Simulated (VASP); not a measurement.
All values below come from PBE GGA, VASP's PBE PAW potentials (set 64) (plane waves; VASP 6.6.1).

VASP input:

**INCAR**
```
! general
SYSTEM   =  AlB2
PREC     =  Accurate
ENCUT    =  620   ! plane-wave cut-off (eV)
LREAL    =  .FALSE.   ! projection in real space or not
LASPH    =  .TRUE.   ! aspherical one-centre terms

! electronic loop
EDIFF    =  1E-6
NELM     =  100   ! most electronic steps
ALGO     =  Normal

! smearing
ISMEAR   =  1   ! Methfessel-Paxton
SIGMA    =  0.1   ! width (eV)

! functional
GGA      =  PE

! ions
IBRION   =  2   ! conjugate gradients
NSW      =  40   ! most ionic steps
ISIF     =  3   ! ions, shape and volume
EDIFFG   =  -0.02   ! ionic stop
PSTRESS  =  50

! output
LWAVE    =  .FALSE.
LCHARG   =  .FALSE.
```

KPOINTS:
```
K-points
0
G
 12 12 9
```

**POSCAR**
```
AlB2
1.0
  1.4920215401  -2.5842566434   0.0000000000
  1.4920215401   2.5842566434   0.0000000000
  0.0000000000   0.0000000000   3.2512142732
Al B
1 2
direct
  0.0000000000   0.0000000000   0.0000000000
  0.3333330000   0.6666670000   0.5000000000
  0.6666670000   0.3333330000   0.5000000000
```

POTCAR, in this order: Al B (PBE.64 set). Program: vasp_std.

### Question
Predict the energy per atom (σ→0) and the band gap (on the k-mesh).

### Answer

```json
{
 "energy per atom (σ→0)": "-5.757 eV/atom",
 "band gap (on the k-mesh)": "none (metal, semimetal or under 0.01 eV)"
}
```

OSZICAR:
```
...
DAV:   5    -0.188735076275E+02   -0.75398E-06   -0.75427E-06  2072   0.186E-02    0.562E+00
DAV:   6    -0.174837486437E+02    0.13898E+01   -0.30115E+00  1800   0.104E+01    0.264E+00
DAV:   7    -0.172747399139E+02    0.20901E+00   -0.10352E+00  2024   0.606E+00    0.903E-01
DAV:   8    -0.172722760655E+02    0.24638E-02   -0.18783E-02  1688   0.144E+00    0.205E-01
DAV:   9    -0.172718453905E+02    0.43067E-03   -0.25081E-03  2000   0.312E-01    0.751E-02
DAV:  10    -0.172718495920E+02   -0.42015E-05   -0.46294E-05  2000   0.681E-02    0.266E-02
DAV:  11    -0.172718504604E+02   -0.86842E-06   -0.14336E-06  2112   0.135E-02
   1 F= -.16489420E+02 E0= -.16489429E+02  d E =-.164894E+02
```

The compound is AlB2 in the AlB2 type structure. It was relaxed first under an external pressure of 5 GPa. F and E0 in the last OSZICAR line include the pressure-volume term, so they are enthalpies; the energy per atom leaves that term out. The electron count is odd and the run is not spin-polarised, which forces a metal.
